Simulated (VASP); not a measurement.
Method: r2SCAN meta-GGA, VASP's PBE PAW potentials (set 64) (plane waves; VASP).

VASP ran on this input.

**POSCAR**
```
TaS2
1
    3.3808243047     0.0000000000     0.0000000000
   -1.6904121523     2.9278800343     0.0000000000
    0.0000000000     0.0000000000     6.2008228313
Ta S
1 2
Direct
  0.0000000000   0.0000000000   0.0000000000
  0.6666670000   0.3333330000   0.7554148124
  0.3333330000   0.6666670000   0.2445851876
```

**INCAR**
```
! general
SYSTEM  = TaS2
PREC    = Accurate
ENCUT   = 400   ! plane-wave cut-off (eV)
LREAL   = .FALSE.   ! projection in real space or not
LASPH   = .TRUE.   ! aspherical one-centre terms

! electronic loop
EDIFF   = 1E-7
NELM    = 100
ALGO    = Normal   ! blocked Davidson
LMAXMIX = 6
LMIXTAU = .TRUE.

! smearing
ISMEAR  = -5

! functional
METAGGA = R2SCAN

! ions
ISIF    = 2

! output
LWAVE   = .FALSE.
LCHARG  = .FALSE.
LORBIT  = 11   ! lm-projected
NEDOS   = 601
```

### KPOINTS_OPT
```
k-points along high-symmetry lines
6
Line-mode
Reciprocal
  0.000000   0.000000   0.000000 ! GAMMA
  0.500000   0.000000   0.000000 ! M

  0.500000   0.000000   0.000000 ! M
  0.333333   0.333333   0.000000 ! K

  0.333333   0.333333   0.000000 ! K
  0.000000   0.000000   0.000000 ! GAMMA

  0.000000   0.000000   0.000000 ! GAMMA
  0.000000   0.000000   0.500000 ! A

  0.000000   0.000000   0.500000 ! A
  0.500000   0.000000   0.500000 ! L

  0.500000   0.000000   0.500000 ! L
  0.333333   0.333333   0.500000 ! H

  0.333333   0.333333   0.500000 ! H
  0.000000   0.000000   0.500000 ! A

  0.500000   0.000000   0.500000 ! L
  0.500000   0.000000   0.000000 ! M

  0.333333   0.333333   0.500000 ! H
  0.333333   0.333333   0.000000 ! K
```

**KPOINTS**
```
Automatic mesh
0
Gamma
12 12 6
0 0 0
```

POTCAR, in this order: Ta_pv S (PBE.64 set). Program: vasp_std.

Output of the run:

File OSZICAR:
```
       N       E                     dE             d eps       ncg     rms          rms(c)
DAV:   1     0.838652780669E+02    0.83865E+02   -0.10495E+04  3040   0.115E+03
DAV:   2    -0.691378999234E+02   -0.15300E+03   -0.15153E+03  3868   0.293E+02
DAV:   3    -0.749979607212E+02   -0.58601E+01   -0.57882E+01  4085   0.574E+01
DAV:   4    -0.750663321897E+02   -0.68371E-01   -0.68344E-01  3981   0.672E+00
DAV:   5    -0.750676881658E+02   -0.13560E-02   -0.13560E-02  4200   0.880E-01    0.202E+01
DAV:   6    -0.698202566480E+02    0.52474E+01   -0.82570E+00  3581   0.233E+01    0.114E+01
DAV:   7    -0.676032162087E+02    0.22170E+01   -0.19388E+00  3924   0.898E+00    0.428E+00
DAV:   8    -0.681039497397E+02   -0.50073E+00   -0.96068E-01  3301   0.690E+00    0.217E+00
DAV:   9    -0.680329050976E+02    0.71045E-01   -0.14418E-01  3700   0.283E+00    0.353E-01
DAV:  10    -0.681055829885E+02   -0.72678E-01   -0.90867E-02  3301   0.216E+00    0.413E-01
DAV:  11    -0.681115655450E+02   -0.59826E-02   -0.43032E-03  3847   0.512E-01    0.151E-01
DAV:  12    -0.681140150836E+02   -0.24495E-02   -0.10830E-03  3826   0.261E-01    0.103E-01
DAV:  13    -0.681140948300E+02   -0.79746E-04   -0.94054E-04  3434   0.313E-01    0.545E-02
DAV:  14    -0.681144463409E+02   -0.35151E-03   -0.32056E-04  3518   0.199E-01    0.676E-03
DAV:  15    -0.681144443188E+02    0.20221E-05   -0.23415E-05  4064   0.424E-02    0.986E-03
DAV:  16    -0.681144618640E+02   -0.17545E-04   -0.42380E-06  3889   0.198E-02    0.539E-03
DAV:  17    -0.681144516415E+02    0.10222E-04   -0.13005E-06  3448   0.123E-02    0.386E-03
DAV:  18    -0.681144543146E+02   -0.26730E-05   -0.11438E-06  3567   0.106E-02    0.658E-04
DAV:  19    -0.681144513533E+02    0.29613E-05   -0.61612E-08  2515   0.276E-03    0.511E-04
DAV:  20    -0.681144518013E+02   -0.44803E-06   -0.49671E-09  2207   0.689E-04    0.354E-04
DAV:  21    -0.681144510619E+02    0.73940E-06   -0.71393E-09  2088   0.779E-04    0.233E-04
DAV:  22    -0.681144512475E+02   -0.18559E-06   -0.40136E-09  2011   0.727E-04    0.984E-05
DAV:  23    -0.681144511048E+02    0.14272E-06   -0.13649E-09  1990   0.371E-04    0.381E-05
DAV:  24    -0.681144511261E+02   -0.21351E-07   -0.14267E-10  1892   0.907E-05
   1 F= -.68114451E+02 E0= -.68114451E+02  d E =0.000000E+00
       N       E                     dE             ncg
```

OUTCAR:
```
------------------------ aborting loop because EDIFF is reached ----------------------------------------
  FORCE on cell =-STRESS in cart. coord.  units (eV):
  Direction    XX          YY          ZZ          XY          YZ          ZX
  --------------------------------------------------------------------------------------
  Total        0.0046183      0.0046183     -0.0390042      0.0000000     -0.0000000      0.0000000
  in kB        0.1205504      0.1205505     -1.0181142      0.0000000     -0.0000000      0.0000000
  external PRESSURE =      -0.2590044 kB  Pullay stress =       0.0000000 kB
  volume of cell :       61.38
      direct lattice vectors                 reciprocal lattice vectors
     3.380824305  0.000000000  0.000000000     0.295785853  0.170772024  0.000000000
    -1.690412152  2.927880034  0.000000000     0.000000000  0.341544048  0.000000000
     0.000000000  0.000000000  6.200822831     0.000000000  0.000000000  0.161268920
 POSITION                                       TOTAL-FORCE (eV/Angst)
 -----------------------------------------------------------------------------------
      0.00000      0.00000      0.00000        -0.000000      0.000000     -0.000000
      1.69041      0.97596      4.68419        -0.000000      0.000000      0.009385
     -0.00000      1.95192      1.51663         0.000000      0.000000     -0.009385
 -----------------------------------------------------------------------------------
    total drift:                                0.000000      0.000000      0.000000
  FREE ENERGIE OF THE ION-ELECTRON SYSTEM (eV)
  ---------------------------------------------------
  free  energy   TOTEN  =       -68.1144511261 eV

  energy  without entropy=      -68.1144511261  energy(sigma->0) =      -68.11445113

 total charge

# of ion       s       p       d       tot
------------------------------------------
    1        0.315   6.217   2.247   8.779
    2        1.344   2.407   0.000   3.751
    3        1.344   2.407   0.000   3.751
--------------------------------------------------
tot          3.002  11.031   2.247  16.281
```
(Selected blocks of OUTCAR.)

**OUTCAR**
```
 val. band max:        4.8720262384   @ k =   0.1667   0.0833   0.0000

 cond. band min:       4.8776121387   @ k =   0.1667  -0.0000   0.5000


 Fermi energy:         4.9246916787

 k-point     1 :       0.0000    0.0000    0.0000
  band No.  band energies     occupation
      1     -31.8738      2.00000
      2     -31.8712      2.00000
      3     -31.8712      2.00000
      4     -10.7253      2.00000
      5      -8.9295      2.00000
      6      -2.0961      2.00000
      7       0.6177      2.00000
      8       0.6177      2.00000
      9       3.0215      2.00000
     10       3.9087      2.00000
     11       3.9087      2.00000
     12       4.9805      0.00000
     13       4.9805      0.00000
     14       5.0907      0.00000
     15       8.8658      0.00000

 k-point     2 :       0.0833   -0.0000    0.0000
  band No.  band energies     occupation
      1     -31.8897      2.00000
      2     -31.8754      2.00000
      3     -31.8701      2.00000
      4     -10.6201      2.00000
      5      -8.9258      2.00000
      6      -1.9679      2.00000
      7       0.4032      2.00000
      8       0.6687      2.00000
      9       3.1037      2.00000
     10       3.1616      2.00000
     11       3.5148      2.00000
     12       4.9730      0.14574
     13       5.3996      0.00000
     14       5.4217      0.00000
     15       8.6429      0.00000

 k-point     3 :       0.1667   -0.0000    0.0000
  band No.  band energies     occupation
      1     -31.9401      2.00000
      2     -31.8870      2.00000
      3     -31.8602      2.00000
      4     -10.3214      2.00000
      5      -8.9149      2.00000
      6      -1.6043      2.00000
      7      -0.0005      2.00000
      8       0.7834      2.00000
      9       1.7796      2.00000
     10       2.9610      2.00000
     11       3.1750      2.00000
     12       4.7460      2.03593
     13       5.9219      0.00000
     14       6.0140      0.00000
     15       8.5728      0.00000
...
```

For a metal the tetrahedron method with Blöchl corrections gives inexact stress and forces. Unless said otherwise, spin-orbit coupling is left out, though it shifts the bands of the heavy elements here.

The structure comes from a computed database's TaS2 entry (P-3m1); how it stands against other phases isn't given here. It was relaxed first. The electron count is odd and the run is not spin-polarised, which forces a metal.
